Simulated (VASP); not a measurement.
These are AM05 GGA, VASP's PBE PAW potentials (set 64) (plane waves; VASP 6.6.1) values and carry that method's errors.

The input files of a VASP run:

### POSCAR
```
Mg3Sb2
1.0
  2.2880524341  -3.9630232266   0.0000000000
  2.2880524341   3.9630232266   0.0000000000
  0.0000000000   0.0000000000   7.1473157881
Mg Sb
3 2
direct
  1.0000000000   1.0000000000   0.0000000000
  0.3333330000   0.6666670000   0.6340286664
  0.6666670000   0.3333330000   0.3659713336
  0.3333330000   0.6666670000   0.2240420614
  0.6666670000   0.3333330000   0.7759579386
```

KPOINTS:
```
Automatic mesh
0
Gamma
7 7 4
0 0 0
```

### INCAR
```
# general
SYSTEM   =  Mg3Sb2
PREC     =  Accurate
ENCUT    =  520   # plane-wave cut-off (eV)
LREAL    =  F   # projection in real space or not
LASPH    =  T   # aspherical one-centre terms

# electronic loop
EDIFF    =  1E-6   # SCF stop (eV)
NELM     =  100
ALGO     =  Normal
LMAXMIX  =  4   # l cut-off of mixed one-centre charges

# smearing
ISMEAR   =  1
SIGMA    =  0.1   # width (eV)

# functional
GGA      =  AM   # AM05

# ions
IBRION   =  2
NSW      =  60   # most ionic steps
ISIF     =  3   # ions, shape and volume
EDIFFG   =  -0.02   # ionic stop

# output
LWAVE    =  F
LCHARG   =  F
```

POTCAR, in this order: Mg Sb (PBE.64 set). Program: vasp_std.

Task: Predict the energy per atom (σ→0).

Result: 
```json
{
  "energy per atom (σ→0)": "-291.9 kJ/mol of atoms"
}
```

File OSZICAR:
```
...
DAV:   4    -0.151249603269E+02    0.31072E-06   -0.79020E-07   388   0.670E-03
   4 F= -.15124960E+02 E0= -.15125027E+02  d E =-.123209E-03
       N       E                     dE             d eps       ncg     rms          rms(c)
DAV:   1    -0.151250410460E+02   -0.80408E-04   -0.11115E-03   748   0.209E-01    0.238E-02
DAV:   2    -0.151250096132E+02    0.31433E-04   -0.62909E-05   796   0.491E-02    0.143E-02
DAV:   3    -0.151250003304E+02    0.92828E-05   -0.29502E-05   784   0.257E-02    0.358E-03
DAV:   4    -0.151250000134E+02    0.31696E-06   -0.82246E-07   388   0.683E-03
   5 F= -.15125000E+02 E0= -.15125071E+02  d E =-.162896E-03
```

The compound is Mg3Sb2 in the a-la2o3 structure. This run relaxes it. Symmetry was kept, so distortions that lower it aren't found. The start is the result of an earlier pass.
